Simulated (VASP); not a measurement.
# Zn (Im-3m) in VASP: single point with HSE06

Aim: the single point of Zn with HSE06.

Everything below comes from runs of VASP 6.6.1. Logs are shortened: lines on timing, memory, paths and dates and some standing lists are left out, and cuts for length are marked.

## (1) The cell of the first run

It takes space group Im-3m (No. 229, cubic). Conventional cell: a = 3.131 Å, b = 3.131 Å, c = 3.131 Å, α = 90.00°, β = 90.00°, γ = 90.00°. Zn (site symmetry m-3m) has 14 Zn at 2.71 to 3.13 Å within 3.6 Å.

This isn't the form of Zn at room conditions, which is hcp.

## (2) Single point, HSE06

The input, POSCAR:

```
Zn
1.0
   -1.5656848689      1.5656848689      1.5656848689
    1.5656848689     -1.5656848689      1.5656848689
    1.5656848689      1.5656848689     -1.5656848689
Zn
1
Direct
    0.0000000000      0.0000000000      0.0000000000
```

The input, INCAR.step1:

```
PREC = Accurate ; ENCUT = 520
EDIFF = 1E-5 ; ISMEAR = -1
SIGMA = 0.1 ; LREAL = False
LASPH = True ; NELM = 60
ALGO = Normal ; ISIF = 2
LWAVE = True ; NBANDS = 12
GGA = PE
```

The input, INCAR.step2:

```
PREC = Accurate ; ENCUT = 520
EDIFF = 1E-7 ; ISMEAR = -1
SIGMA = 0.1 ; LREAL = False
LASPH = True ; NELM = 60
ALGO = Normal ; ISIF = 2
LWAVE = False ; LCHARG = True
GGA = PE ; LHFCALC = True
HFSCREEN = 0.2079 ; PRECFOCK = Normal
LELF = True ; LVHAR = True
NBANDS = 12 ; ISTART = 1
```

The input, KPOINTS:

```
regular mesh
0
Gamma
  7 7 7
```

Potentials or basis: VASP PAW PBE potentials, release 64 (Zn).

Started as:

```console
$ cat potpaw_PBE.64/Zn/POTCAR > POTCAR
$ cp INCAR.step1 INCAR
$ mpirun -np 1 vasp_std > vasp.out
$ cp INCAR.step2 INCAR
$ mpirun -np 1 vasp_std > vasp.out
```

OUTCAR:

```text
PREC = Accurate
   ENCUT = 520
   EDIFF = 1E-7
   ISMEAR = -1
   LREAL = False
   LASPH = True
   NELM = 60
   ISIF = 2
   GGA = PE
   LHFCALC = True
   HFSCREEN = 0.2079
   PRECFOCK = Normal
   ISTART = 1

 ion  position               nearest neighbor table
   1  0.000  0.000  0.000-

  LATTYP: Found a body centered cubic cell.
 ALAT       =     3.1313697378

  Lattice vectors:

 A1 = (  -1.5656848689,   1.5656848689,   1.5656848689)
 A2 = (   1.5656848689,  -1.5656848689,   1.5656848689)
 A3 = (   1.5656848689,   1.5656848689,  -1.5656848689)

Analysis of symmetry for initial positions (statically):
=====================================================================
 Subroutine PRICEL returns:
 Original cell was already a primitive cell.

 Routine SETGRP: Setting up the symmetry group for a
 body centered cubic supercell.

 Subroutine GETGRP returns: Found 48 space group operations
 (whereof 48 operations were pure point group operations)
 out of a pool of 48 trial point group operations.

The static configuration has the point symmetry O_h .

Analysis of symmetry for dynamics (positions and initial velocities):
=====================================================================
 Subroutine PRICEL returns:
 Original cell was already a primitive cell.

 Routine SETGRP: Setting up the symmetry group for a
 body centered cubic supercell.

 Subroutine GETGRP returns: Found 48 space group operations
 (whereof 48 operations were pure point group operations)
 out of a pool of 48 trial point group operations.

The dynamic configuration has the point symmetry O_h .

 Subroutine INISYM returns: Found 48 space group operations
 (whereof 48 operations are pure point group operations),
 and found     1 'primitive' translations

----------------------------------------------------------------------------------------

                                     Primitive cell

  volume of cell :      15.3523

  direct lattice vectors                    reciprocal lattice vectors
    -1.565684869  1.565684869  1.565684869     0.000000000  0.319349066  0.319349066
     1.565684869 -1.565684869  1.565684869     0.319349066  0.000000000  0.319349066
     1.565684869  1.565684869 -1.565684869     0.319349066  0.319349066  0.000000000

  length of vectors
     2.711845742  2.711845742  2.711845742     0.451627780  0.451627780  0.451627780

  position of ions in fractional coordinates (direct lattice)
     0.000000000  0.000000000  0.000000000

  ion indices of the primitive-cell ions
   primitive index   ion index
                 1           1

----------------------------------------------------------------------------------------

 KPOINTS: regular mesh

Automatic generation of k-mesh.
 Grid dimensions read from file:
 generate k-points for:    7    7    7

 Generating k-lattice:

  Cartesian coordinates                     Fractional coordinates (reciprocal lattice)
     0.000000000  0.045621295  0.045621295     0.142857143  0.000000000  0.000000000
     0.045621295  0.000000000  0.045621295     0.000000000  0.142857143  0.000000000
     0.045621295  0.045621295  0.000000000     0.000000000  0.000000000  0.142857143

  Length of vectors
     0.064518254  0.064518254  0.064518254

  Shift w.r.t. Gamma in fractional coordinates (k-lattice)
     0.000000000  0.000000000  0.000000000

 Subroutine IBZKPT returns following result:
 ===========================================

 Found     20 irreducible k-points:

 Following reciprocal coordinates:
            Coordinates               Weight
  0.000000  0.000000  0.000000      1.000000
  0.142857  0.000000  0.000000     12.000000
  0.285714  0.000000  0.000000     12.000000
  0.428571  0.000000  0.000000     12.000000
  0.142857  0.142857  0.000000     24.000000
  0.285714  0.142857 -0.000000     48.000000
[... 12 lines left out ...]
 -0.428571 -0.428571  0.285714      8.000000
 -0.428571  0.428571  0.428571      6.000000
   k-points           NKPTS =     20   k-points in BZ     NKDIM =    343   number of bands    NBANDS=     12
   number of dos      NEDOS =    301   number of ions     NIONS =      1
   total plane-waves  NPLWV =   8000
   dimension x,y,z NGX =    20 NGY =   20 NGZ =   20
   dimension x,y,z NGXF=    40 NGYF=   40 NGZF=   40
   ions per type =               1
   NGX,Y,Z   is equivalent  to a cutoff of  12.26, 12.26, 12.26 a.u.
   NGXF,Y,Z  is equivalent  to a cutoff of  24.52, 24.52, 24.52 a.u.
 SYSTEM =  unknown system
   PREC   = accura    normal or accurate (medium, high low for compatibility)
   ISTART =      1    job   : 0-new  1-cont  2-samecut
   ICHARG =      0    charge: 1-file 2-atom 10-const
   ISPIN  =      1    spin polarized calculation?
   LNONCOLLINEAR =      F non collinear calculations
   LSORBIT =      F    spin-orbit coupling
   LASPH  =      T    aspherical Exc in radial PAW
   ENCUT  =  520.0 eV  38.22 Ry    6.18 a.u.   5.04  5.04  5.04*2*pi/ulx,y,z
   NELM   =     60;   NELMIN=  2; NELMDL=  0     # of ELM steps
   EDIFF  = 0.1E-06   stopping-criterion for ELM
   LREAL  =      F    real-space projection
   EDIFFG = 0.1E-05   stopping-criterion for IOM
   NSW    =      0    number of steps for IOM
   IBRION =     -1    ionic relax: 0-MD 1-quasi-New 2-CG
   NFREE  =      0    steps in history (QN), initial steepest desc. (CG)
   ISIF   =      2    stress and relaxation
   ISYM   =      3    0-nonsym 1-usesym 2-fastsym
   POTIM  = 0.5000    time-step for ionic-motion
   TEBEG  =    0.0;   TEEND  =   0.0 temperature during run
   PSTRESS=    0.0 pullay stress
   NELECT =      12.0000    total number of electrons
   NUPDOWN=      -1.0000    fix difference up-down
   EMIN   =  10.00;   EMAX   =-10.00  energy-range for DOS
   EFERMI =   0.00;   METHOD = LEGACY
   ISMEAR =    -1;   SIGMA  =   0.10  broadening in eV -4-tet -1-fermi 0-gaus
   EFERMI_NEDOS =   21; number of points for ismear=-14 and -15
   IALGO  =     38    algorithm
   IMIX   =      1    mixing-type and parameters
     AMIX     =   0.40;   BMIX     =  1.00
     AMIX_MAG =   1.60;   BMIX_MAG =  1.00
  volume/ion in A,a.u.               =      15.35       103.60
  Fermi-wavevector in a.u.,A,eV,Ry     =   1.508033  2.849769 30.941880  2.274164
  Thomas-Fermi vector in A             =   2.618541
   LORBIT       =      0    0 simple, 1 ext, 2 COOP (PROOUT), +10 PAW based schemes
   GGA     = PE    functional components
   LHFCALC =     T    Hartree Fock is set to
   PRECFOCK=normal    Normal, Fast or Accurate (Low or Medium for compatibility)
   ENCUT4O =  -1.0   cutoff for four orbital integrals eV
   NKREDX  =     1    reduce k-point grid by
   NKREDY  =     1    reduce k-point grid by
   NKREDZ  =     1    reduce k-point grid by
   AEXX    =    0.2500 exact exchange contribution
   HFSCREEN=    0.2079 screening length (either q_TF or 0.3 A-1)
   HFSCREENC=   0.2079 screening length for correlation (either q_TF or 0.3 A-1)
   ENCUTFOCK=  -1.0 apply spherical cutoff to Coloumb kernel
   IVDW    =     0    specifies the selected vdW correction
   LEPSILON=     F    determine dielectric tensor
   LRPA    =     F    only Hartree local field effects (RPA)
 non-spin polarized calculation
  energy-cutoff  :      520.00
  volume of cell :       15.35
 maximum number of plane-waves:       426
  NGX = 16; NGY = 16; NGZ = 16

 number of electron      12.0000024 magnetization

 Free energy of the ion-electron system (eV)
  ---------------------------------------------------
  ext. energy  EPLUGINS =         0.00000000
  ---------------------------------------------------
  free energy    TOTEN  =        -1.21366835 eV

  energy without entropy =       -1.20887051  energy(sigma->0) =       -1.21126943

 E-fermi :   2.8757     XC(G=0):  -9.4147

 val. band max:        2.6145359600   @ k =  -0.4286  -0.4286   0.1429
 cond. band min:       3.5374125158   @ k =  -0.4286  -0.4286   0.1429
 fundamental gap:      0.9228765558
 Fermi energy:         2.8756672012

 k-point     1 :       0.0000    0.0000    0.0000
  band No.  band energies     occupation
      1      -8.5980      2.00000
      2      -6.9274      2.00000
      3      -6.9274      2.00000
      4      -6.9274      2.00000
      5      -6.4372      2.00000
      6      -6.4372      2.00000
      7      23.6944      0.00000
      8      23.6944      0.00000
      9      23.6945      0.00000
     10      24.7889      0.00000
     11      24.7889      0.00000
     12      24.7889      0.00000

 k-point     2 :       0.1429    0.0000    0.0000
  band No.  band energies     occupation
      1      -7.9087      2.00000
      2      -6.9846      2.00000
      3      -6.8821      2.00000
      4      -6.7740      2.00000
      5      -6.4794      2.00000
      6      -6.4328      2.00000
      7      17.4034      0.00000
      8      20.5750      0.00000
      9      21.1315      0.00000
     10      22.3791      0.00000
     11      22.9989      0.00000
     12      25.1409      0.00000

 k-point     3 :       0.2857    0.0000    0.0000
  band No.  band energies     occupation
      1      -7.3235      2.00000
      2      -7.1122      2.00000
      3      -6.4992      2.00000
      4      -6.4193      2.00000
      5      -6.4114      2.00000
      6      -5.3145      2.00000
      7      10.2641      0.00000
      8      17.4704      0.00000
      9      18.3922      0.00000
     10      20.3900      0.00000
     11      21.6875      0.00000
     12      27.3332      0.00000

 k-point     4 :       0.4286    0.0000    0.0000
  band No.  band energies     occupation
      1      -7.4585      2.00000
      2      -7.2137      2.00000
      3      -6.4562      2.00000
      4      -6.4050      2.00000
      5      -6.1003      2.00000
      6      -1.6085      2.00000
      7       4.0518      0.00002
      8      15.7536      0.00000
      9      16.9435      0.00000
     10      19.4214      0.00000
     11      21.0667      0.00000
     12      30.7907      0.00000

 k-point     5 :       0.1429    0.1429    0.0000
  band No.  band energies     occupation
      1      -7.1994      2.00000
      2      -6.9786      2.00000
      3      -6.8640      2.00000
      4      -6.5301      2.00000
      5      -6.4293      2.00000
      6      -5.8696      2.00000
      7      14.0936      0.00000
      8      14.2414      0.00000
      9      18.3174      0.00000
     10      23.0848      0.00000
     11      23.8386      0.00000
     12      26.6618      0.00000
[... 168 lines left out ...]
      1      -7.0481      2.00000
      2      -6.9857      2.00000
      3      -6.6118      2.00000
      4      -6.6118      2.00000
      5      -6.4352      2.00000
      6      -2.2444      2.00000
      7      11.6557      0.00000
      8      11.6557      0.00000
      9      14.0921      0.00000
     10      14.4167      0.00000
     11      26.5452      0.00000
     12      30.3000      0.00000

 k-point    18 :      -0.4286    0.4286    0.2857
  band No.  band energies     occupation
      1      -7.2472      2.00000
      2      -7.1363      2.00000
      3      -6.5913      2.00000
      4      -6.4485      2.00000
      5      -6.1519      2.00000
      6       1.4929      2.00000
      7       6.5574      0.00000
      8      10.0248      0.00000
      9      13.2118      0.00000
     10      16.5265      0.00000
     11      20.9461      0.00000
     12      29.1638      0.00000

 k-point    19 :      -0.4286   -0.4286    0.2857
  band No.  band energies     occupation
      1      -7.2919      2.00000
      2      -7.2919      2.00000
      3      -6.5388      2.00000
      4      -6.1919      2.00000
      5      -6.1919      2.00000
      6       5.6500      0.00000
      7       5.6500      0.00000
      8       5.9709      0.00000
      9      15.9116      0.00000
     10      15.9747      0.00000
     11      15.9747      0.00000
     12      29.2965      0.00000

 k-point    20 :      -0.4286    0.4286    0.4286
  band No.  band energies     occupation
      1      -7.4264      2.00000
      2      -7.4051      2.00000
      3      -6.2072      2.00000
      4      -6.2072      2.00000
      5      -6.1674      2.00000
      6       4.9507      0.00000
      7       8.3204      0.00000
      8       8.3204      0.00000
      9      12.1652      0.00000
     10      12.3691      0.00000
     11      15.4093      0.00000
     12      35.4336      0.00000

------------------------ aborting loop because EDIFF is reached ----------------------------------------

  FORCE on cell =-STRESS in cart. coord.  units (eV):
  Direction    XX          YY          ZZ          XY          YZ          ZX
  --------------------------------------------------------------------------------------
  -------------------------------------------------------------------------------------
  Total       -0.0668893     -0.0668893     -0.0668893     -0.0000000      0.0000000     -0.0000000
  in kB       -6.9806253     -6.9806253     -6.9806253     -0.0000000      0.0000000     -0.0000000
  external PRESSURE =      -6.9806253 kB  Pullay stress =       0.0000000 kB

 VOLUME and BASIS-vectors are now :
 -----------------------------------------------------------------------------
  energy-cutoff  :      520.00
  volume of cell :       15.35
      direct lattice vectors                 reciprocal lattice vectors
    -1.565684869  1.565684869  1.565684869     0.000000000  0.319349066  0.319349066
     1.565684869 -1.565684869  1.565684869     0.319349066  0.000000000  0.319349066
     1.565684869  1.565684869 -1.565684869     0.319349066  0.319349066  0.000000000

 POSITION                                       TOTAL-FORCE (eV/Angst)
 -----------------------------------------------------------------------------------
      0.00000      0.00000      0.00000         0.000000      0.000000      0.000000
 -----------------------------------------------------------------------------------
    total drift:                                0.000000     -0.000000     -0.000000

  FREE ENERGIE OF THE ION-ELECTRON SYSTEM (eV)
  ---------------------------------------------------
  free  energy   TOTEN  =        -1.2136683536 eV

  energy  without entropy=       -1.2088705089  energy(sigma->0) =       -1.21126943
```

Wall time 28 min (1 thread of AMD EPYC 7R43 (Zen 3), shared host); peak memory 0.19 GiB.

What came out:

```yaml
Free_energy: -1.2137 eV
Pressure: -0.7 GPa
Band_gap_on_the_k_mesh: zero (bands 6 and 7 overlap by 3.18 eV)
```

Caveat: the k points lie up to 0.41 Å⁻¹ apart, too coarse for converged energies and pressures of a metal; the PAW data sets were made with another functional, which shifts forces and pressure a little.

The gap in the log of VASP goes by the Fermi energy; the results here count the filled bands.